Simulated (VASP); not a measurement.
Data:

```
CELL_PARAMETERS angstrom
      2.39500    -3.63500     0.00000
      2.39500     3.63500     0.00000
      0.00000     0.00000     9.79000
ATOMIC_POSITIONS crystal
  I  0.84368 0.83762 0.87781
  I  0.65733 0.65732 0.38490
  I  0.34996 0.34965 0.60890
  I  0.14903 0.15540 0.12839
```

These are PBE GGA, VASP's PBE PAW potentials (set 64) (plane waves; VASP) values and carry that method's errors. Run with 300 eV cut-off, 6×6×3 Γ-centred mesh, Fermi-Dirac smearing of 0.020 eV, potentials I.

**Question.** The ions are relaxed. What does this cell relax into?

**Answer.** 
```
CELL_PARAMETERS angstrom
      2.39500    -3.63500     0.00000
      2.39500     3.63500     0.00000
      0.00000     0.00000     9.79000
ATOMIC_POSITIONS crystal
  I  0.75064 0.74981 0.87488
  I  0.74973 0.75003 0.37518
  I  0.40571 0.41500 0.62501
  I  0.09393 0.08516 0.12493
```
The atoms form flat zigzag chains along the third axis, with nearly equal I–I distances. Their small offsets out of the chain plane are left over from the relaxation and mean nothing. Real iodine is a crystal of I₂ molecules at ambient pressure: the chains are an error of PBE.

**Question.** How much energy does the relaxation gain?

**Answer.** The energy (σ→0) changes by -59.7 meV/atom, in 44 ionic steps.

The structure is a typed I crystal. In the starting cell atoms are displaced from their ideal sites. This run relaxes the ions in a fixed cell. The run is one of a series of settings (EDIFFG = -0.01, IBRION = 2, NSW = 50 against the base run), some of them coarse on purpose.
